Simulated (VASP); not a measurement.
These are LDA (Ceperley-Alder, Perdew-Zunger), VASP's LDA PAW potentials (set 64) (plane waves; VASP) values and carry that method's errors.

VASP input:

### KPOINTS
```
K-points
0
Gamma
 9 9 9
```

**INCAR**
```
SYSTEM = HfO2
PREC = Accurate; ENCUT = 560; LREAL = .FALSE.
LASPH = .TRUE.
EDIFF = 1E-09; NELM = 100; ALGO = Normal
LMAXMIX = 6
ISMEAR = -1; SIGMA = 0.02
IBRION = 2; NSW = 50; ISIF = 3
EDIFFG = -0.005
LWAVE = .FALSE.; LCHARG = .FALSE.
```

File POSCAR:
```
HfO2
1
    0.0000000000     2.5563370000     2.5563370000
    2.5563370000     0.0000000000     2.5563370000
    2.5563370000     2.5563370000     0.0000000000
Hf O
1 2
Direct
  0.0000000000   0.0000000000   0.0000000000
  0.7500000000   0.7500000000   0.7500000000
  0.2500000000   0.2500000000   0.2500000000
```

POTCAR, in this order: Hf_pv O (LDA.64 set). Program: vasp_std.

Output of the run:

**OUTCAR**
```
 ion  position               nearest neighbor table
   1  0.000  0.000  0.000-   2 2.21   2 2.21   2 2.21   2 2.21   3 2.21   3 2.21   3 2.21   3 2.21
  LATTYP: Found a face centered cubic cell.
 ALAT       =     5.1126740000
 Subroutine PRICEL returns:
 Original cell was already a primitive cell.
 Subroutine GETGRP returns: Found 48 space group operations
The static configuration has the point symmetry O_h .
The dynamic configuration has the point symmetry O_h .
 Subroutine INISYM returns: Found 48 space group operations
 Subroutine IBZKPT returns following result:
 Found     35 irreducible k-points:

 Following reciprocal coordinates:
            Coordinates               Weight
  0.000000  0.000000  0.000000      1.000000
  0.111111  0.000000  0.000000      8.000000
  0.222222  0.000000  0.000000      8.000000
  0.333333  0.000000  0.000000      8.000000
  0.444444  0.000000  0.000000      8.000000
  0.111111  0.111111  0.000000      6.000000
  0.222222  0.111111  0.000000     24.000000
  0.333333  0.111111  0.000000     24.000000
  0.444444  0.111111  0.000000     24.000000
 -0.444444  0.111111  0.000000     24.000000
 -0.333333  0.111111  0.000000     24.000000
 -0.222222  0.111111  0.000000     24.000000
 -0.111111  0.111111  0.000000     12.000000
  0.222222  0.222222  0.000000      6.000000
  0.333333  0.222222  0.000000     24.000000
  0.444444  0.222222  0.000000     24.000000
 -0.444444  0.222222  0.000000     24.000000
 -0.333333  0.222222  0.000000     24.000000
 -0.222222  0.222222  0.000000     12.000000
  0.333333  0.333333  0.000000      6.000000
  0.444444  0.333333  0.000000     24.000000
 -0.444444  0.333333  0.000000     24.000000
 -0.333333  0.333333  0.000000     12.000000
  0.444444  0.444444  0.000000      6.000000
 -0.444444  0.444444  0.000000     12.000000
...
```

OSZICAR:
```
       N       E                     dE             d eps       ncg     rms          rms(c)
DAV:   1     0.103531567155E+03    0.10353E+03   -0.13372E+04  1050   0.153E+03
DAV:   2    -0.345081439324E+02   -0.13804E+03   -0.13502E+03  1344   0.332E+02
DAV:   3    -0.385944980902E+02   -0.40864E+01   -0.40829E+01  1344   0.563E+01
DAV:   4    -0.386177065358E+02   -0.23208E-01   -0.23205E-01  1351   0.461E+00
DAV:   5    -0.386179021776E+02   -0.19564E-03   -0.19563E-03  1358   0.380E-01    0.472E+01
DAV:   6    -0.331828395691E+02    0.54351E+01   -0.30695E+01  1197   0.379E+01    0.429E+01
DAV:   7    -0.329985419362E+02    0.18430E+00   -0.91585E-01  1281   0.879E+00    0.290E+01
DAV:   8    -0.329312024583E+02    0.67339E-01   -0.28450E-01  1337   0.531E+00    0.582E+00
DAV:   9    -0.329182895960E+02    0.12913E-01   -0.43474E-02  1260   0.195E+00    0.175E+00
DAV:  10    -0.329178996505E+02    0.38995E-03   -0.32744E-03  1481   0.437E-01    0.190E-01
DAV:  11    -0.329178828139E+02    0.16837E-04   -0.17951E-04  1162   0.109E-01    0.127E-01
DAV:  12    -0.329178824984E+02    0.31545E-06   -0.74987E-06  1470   0.241E-02    0.118E-02
DAV:  13    -0.329178823555E+02    0.14295E-06   -0.18507E-06  1204   0.921E-03    0.511E-03
DAV:  14    -0.329178823533E+02    0.21143E-08   -0.11475E-07  1351   0.273E-03    0.275E-03
DAV:  15    -0.329178823527E+02    0.65415E-09   -0.66012E-09  1330   0.643E-04
   1 F= -.32917882E+02 E0= -.32917882E+02  d E =-.329179E+02
       N       E                     dE             d eps       ncg     rms          rms(c)
DAV:   1    -0.369011831052E+02   -0.39833E+01   -0.11007E+02  1239   0.107E+02    0.352E+01
DAV:   2    -0.332752895358E+02    0.36259E+01   -0.14221E+01  1141   0.298E+01    0.126E+01
DAV:   3    -0.327355033281E+02    0.53979E+00   -0.70706E-01  1239   0.877E+00    0.767E+00
DAV:   4    -0.326395114469E+02    0.95992E-01   -0.28918E-01  1337   0.498E+00    0.533E+00
DAV:   5    -0.326413197581E+02   -0.18083E-02   -0.48438E-02  1288   0.161E+00    0.318E+00
DAV:   6    -0.326369301160E+02    0.43896E-02   -0.20328E-02  1155   0.102E+00    0.192E-01
DAV:   7    -0.326369680830E+02   -0.37967E-04   -0.54459E-04  1295   0.219E-01    0.507E-02
DAV:   8    -0.326369573611E+02    0.10722E-04   -0.78969E-05  1274   0.740E-02    0.146E-02
DAV:   9    -0.326369568203E+02    0.54079E-06   -0.38462E-06  1218   0.194E-02    0.259E-02
DAV:  10    -0.326369567614E+02    0.58838E-07   -0.22529E-07  1400   0.441E-03    0.738E-03
DAV:  11    -0.326369567567E+02    0.47066E-08   -0.17779E-08  1267   0.119E-03    0.260E-03
DAV:  12    -0.326369567556E+02    0.11769E-08   -0.56739E-09  1281   0.675E-04    0.380E-04
DAV:  13    -0.326369567556E+02   -0.45475E-11   -0.32906E-10   637   0.161E-04
   2 F= -.32636957E+02 E0= -.32636957E+02  d E =0.280926E+00
       N       E                     dE             d eps       ncg     rms          rms(c)
DAV:   1    -0.346486088989E+02   -0.20117E+01   -0.39438E+01  1183   0.615E+01    0.236E+01
DAV:   2    -0.333368200649E+02    0.13118E+01   -0.60532E+00  1099   0.193E+01    0.806E+00
DAV:   3    -0.331237905675E+02    0.21303E+00   -0.35383E-01  1302   0.520E+00    0.524E+00
DAV:   4    -0.330799024386E+02    0.43888E-01   -0.16526E-01  1330   0.352E+00    0.327E+00
DAV:   5    -0.330797895507E+02    0.11289E-03   -0.30970E-03  1176   0.474E-01    0.271E+00
DAV:   6    -0.330792762317E+02    0.51332E-03   -0.45627E-03  1344   0.430E-01    0.505E-01
DAV:   7    -0.330791457973E+02    0.13043E-03   -0.84897E-04  1162   0.204E-01    0.145E-01
DAV:   8    -0.330791443250E+02    0.14724E-05   -0.16094E-05  1211   0.352E-02    0.175E-02
DAV:   9    -0.330791433872E+02    0.93780E-06   -0.32036E-06  1330   0.160E-02    0.243E-02
DAV:  10    -0.330791432945E+02    0.92657E-07   -0.18079E-07  1253   0.384E-03    0.143E-02
DAV:  11    -0.330791432606E+02    0.33921E-07   -0.19452E-07  1218   0.309E-03    0.800E-04
DAV:  12    -0.330791432604E+02    0.20009E-09   -0.22370E-09  1052   0.530E-04
   3 F= -.33079143E+02 E0= -.33079143E+02  d E =-.161261E+00
       N       E                     dE             d eps       ncg     rms          rms(c)
DAV:   1    -0.330798962953E+02   -0.75303E-03   -0.14037E-02  1176   0.116E+00    0.396E-01
DAV:   2    -0.330794230368E+02    0.47326E-03   -0.21694E-03  1120   0.359E-01    0.125E-01
DAV:   3    -0.330793512846E+02    0.71752E-04   -0.11047E-04  1281   0.958E-02    0.860E-02
DAV:   4    -0.330793352883E+02    0.15996E-04   -0.54324E-05  1330   0.643E-02    0.598E-02
DAV:   5    -0.330793350382E+02    0.25008E-06   -0.26989E-06  1274   0.127E-02    0.475E-03
DAV:   6    -0.330793350005E+02    0.37774E-07   -0.13365E-07  1218   0.327E-03    0.263E-03
DAV:   7    -0.330793349990E+02    0.14090E-08   -0.12694E-08  1379   0.939E-04    0.912E-04
DAV:   8    -0.330793349989E+02    0.11755E-09   -0.40583E-10   665   0.188E-04
   4 F= -.33079335E+02 E0= -.33079335E+02  d E =-.161453E+00
       N       E                     dE             d eps       ncg     rms          rms(c)
DAV:   1    -0.330795719246E+02   -0.23693E-03   -0.68237E-03  1176   0.811E-01    0.277E-01
DAV:   2    -0.330793419047E+02    0.23002E-03   -0.10530E-03  1120   0.250E-01    0.880E-02
DAV:   3    -0.330793070205E+02    0.34884E-04   -0.53573E-05  1281   0.668E-02    0.603E-02
DAV:   4    -0.330792992747E+02    0.77458E-05   -0.26367E-05  1330   0.448E-02    0.418E-02
DAV:   5    -0.330792991538E+02    0.12088E-06   -0.13184E-06  1288   0.888E-03    0.353E-03
DAV:   6    -0.330792991355E+02    0.18256E-07   -0.64273E-08  1190   0.226E-03    0.183E-03
DAV:   7    -0.330792991349E+02    0.60822E-09   -0.61647E-09  1386   0.656E-04
   5 F= -.33079299E+02 E0= -.33079299E+02  d E =-.161417E+00
       N       E                     dE             d eps       ncg     rms          rms(c)
DAV:   1    -0.330801316948E+02   -0.83256E-03   -0.21642E-02  1176   0.144E+00    0.493E-01
DAV:   2    -0.330794020090E+02    0.72969E-03   -0.33513E-03  1113   0.446E-01    0.156E-01
DAV:   3    -0.330792910959E+02    0.11091E-03   -0.17160E-04  1281   0.119E-01    0.107E-01
DAV:   4    -0.330792663749E+02    0.24721E-04   -0.84225E-05  1330   0.800E-02    0.744E-02
DAV:   5    -0.330792659692E+02    0.40563E-06   -0.39358E-06  1288   0.155E-02    0.362E-03
DAV:   6    -0.330792659298E+02    0.39431E-07   -0.16587E-07  1162   0.371E-03    0.330E-03
DAV:   7    -0.330792659259E+02    0.38906E-08   -0.17975E-08  1393   0.109E-03    0.109E-03
DAV:   8    -0.330792659257E+02    0.18872E-09   -0.97012E-10   672   0.277E-04
   6 F= -.33079266E+02 E0= -.33079266E+02  d E =0.332092E-04
       N       E                     dE             d eps       ncg     rms          rms(c)
DAV:   1    -0.330796246362E+02   -0.35871E-03   -0.71379E-03  1176   0.829E-01    0.283E-01
DAV:   2    -0.330793839040E+02    0.24073E-03   -0.11032E-03  1120   0.256E-01    0.895E-02
DAV:   3    -0.330793474054E+02    0.36499E-04   -0.56182E-05  1281   0.683E-02    0.615E-02
DAV:   4    -0.330793392769E+02    0.81285E-05   -0.27632E-05  1330   0.459E-02    0.427E-02
DAV:   5    -0.330793391497E+02    0.12719E-06   -0.13693E-06  1288   0.906E-03    0.334E-03
DAV:   6    -0.330793391311E+02    0.18645E-07   -0.66438E-08  1190   0.230E-03    0.188E-03
DAV:   7    -0.330793391304E+02    0.65120E-09   -0.64188E-09  1386   0.667E-04
   7 F= -.33079339E+02 E0= -.33079339E+02  d E =-.399955E-04
```

### OUTCAR
```
------------------------ aborting loop because EDIFF is reached ----------------------------------------
  FORCE on cell =-STRESS in cart. coord.  units (eV):
  Direction    XX          YY          ZZ          XY          YZ          ZX
  --------------------------------------------------------------------------------------
  Total       -0.0005825     -0.0005825     -0.0005825     -0.0000000      0.0000000     -0.0000000
  in kB       -0.0302151     -0.0302151     -0.0302151     -0.0000000      0.0000000     -0.0000000
  external PRESSURE =      -0.0302151 kB  Pullay stress =       0.0000000 kB
  volume of cell :       30.89
      direct lattice vectors                 reciprocal lattice vectors
     0.000000000  2.490292922  2.490292922    -0.200779593  0.200779593  0.200779593
     2.490292922  0.000000000  2.490292922     0.200779593 -0.200779593  0.200779593
     2.490292922  2.490292922 -0.000000000     0.200779593  0.200779593 -0.200779593
 POSITION                                       TOTAL-FORCE (eV/Angst)
 -----------------------------------------------------------------------------------
      0.00000      0.00000      0.00000         0.000000      0.000000      0.000000
      3.73544      3.73544      3.73544         0.000000      0.000000      0.000000
      1.24515      1.24515      1.24515        -0.000000     -0.000000     -0.000000
 -----------------------------------------------------------------------------------
    total drift:                                0.000000      0.000000      0.000000
  FREE ENERGIE OF THE ION-ELECTRON SYSTEM (eV)
  ---------------------------------------------------
  free  energy   TOTEN  =       -33.0793391304 eV

  energy  without entropy=      -33.0793391304  energy(sigma->0) =      -33.07933913

 reached required accuracy - stopping structural energy minimisation
```
(Selected blocks of OUTCAR.)

**CONTCAR**
```
HfO2
   1.00000000000000
     0.0000000000000000    2.4902929223509784    2.4902929223509784
     2.4902929223509784    0.0000000000000000    2.4902929223509784
     2.4902929223509784    2.4902929223509784   -0.0000000000000000
  Hf              O
     1     2
Direct
     0.0000000000000000    0.0000000000000000    0.0000000000000000
     0.7500000000000000    0.7500000000000000    0.7500000000000000
     0.2500000000000000    0.2500000000000000    0.2500000000000000
```

### OUTCAR
```
 val. band max:        4.4742913572   @ k =  -0.4444   0.4444   0.0000

 cond. band min:       8.3336477328   @ k =   0.4444   0.4444   0.0000


 Fermi energy:         4.8909248958

 k-point     1 :       0.0000    0.0000    0.0000
  band No.  band energies     occupation
      1     -24.7279      2.00000
      2     -24.7279      2.00000
      3     -24.7279      2.00000
      4     -14.2866      2.00000
      5     -10.8462      2.00000
      6      -1.2155      2.00000
      7      -1.2155      2.00000
      8      -1.2155      2.00000
      9       3.8915      2.00000
     10       3.8915      2.00000
     11       3.8915      2.00000
     12       8.3343      0.00000
     13       8.3343      0.00000
     14      10.6504      0.00000
     15      15.5830      0.00000

 k-point     2 :       0.1111    0.0000    0.0000
  band No.  band energies     occupation
      1     -24.8008      2.00000
      2     -24.7356      2.00000
      3     -24.7356      2.00000
      4     -14.0895      2.00000
      5     -11.0121      2.00000
      6      -1.0859      2.00000
      7      -1.0859      2.00000
      8      -0.8363      2.00000
      9       3.5172      2.00000
     10       3.6320      2.00000
     11       3.6320      2.00000
     12       8.6111      0.00000
     13       8.6111      0.00000
     14      11.1409      0.00000
     15      14.9186      0.00000

 k-point     3 :       0.2222    0.0000    0.0000
  band No.  band energies     occupation
      1     -24.9777      2.00000
      2     -24.7551      2.00000
      3     -24.7551      2.00000
      4     -13.6041      2.00000
      5     -11.3610      2.00000
      6      -0.7534      2.00000
      7      -0.7534      2.00000
      8       0.0815      2.00000
      9       2.7165      2.00000
     10       3.1313      2.00000
     11       3.1313      2.00000
     12       9.0835      0.00000
     13       9.0835      0.00000
     14      11.7900      0.00000
     15      14.1842      0.00000
...
```

Energy and stress use the plane-wave basis of the starting cell. The band edges printed are the extremes on the 9×9×9 mesh, which misses the X point. Both lie next to X, so their different k-points don't show that the gap is indirect, and the true gap can be smaller. Unless said otherwise, spin-orbit coupling is left out, though it shifts the bands of the heavy elements here.

The structure is cubic fluorite HfO2 (Fm-3m), from a computed database's entry; how it stands against other phases isn't given here. This run relaxes it. Symmetry was kept, so distortions that lower it aren't found. The run is one of a series of settings (EDIFF = 1E-09, EDIFFG = -0.005, ENCUT = 560, IBRION = 2, ISIF = 3, NSW = 50, KPOINTS 9×9×9 Γ-centred mesh against the base run), some of them coarse on purpose.
